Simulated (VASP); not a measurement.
Here is the system:

```xyz
3
Lattice="1.5041 -2.6051 0.0000 1.5041 2.6051 0.0000 0.0000 0.0000 3.2858" Properties=species:S:1:pos:R:3 pbc="T T T"
Al     0.0000     0.0000     0.0000
B      1.5041     0.8684     1.6429
B      1.5041    -0.8684     1.6429
```

Level of theory: vdW-DF-cx, VASP's PBE PAW potentials (set 64) (plane waves; VASP). Numerical set-up: 520 eV cut-off, 13×13×10 Γ-centred mesh, tetrahedra with Blöchl corrections, potentials Al B.

The cores are frozen, which limits the accuracy of field gradients.

Q: Give the principal components of the electric field gradient (V/Å²) and the asymmetry η at each nucleus.

A: 
```
atom   Vxx   Vyy   Vzz     η
----  ----  ----  ----  ----
Al1   -0.2  -0.2   0.4     -
B2    -6.1  -6.1  12.2  0.00
B3    -6.1  -6.1  12.2  0.00
```

The compound is AlB2 in the AlB2 type structure. It was relaxed first.
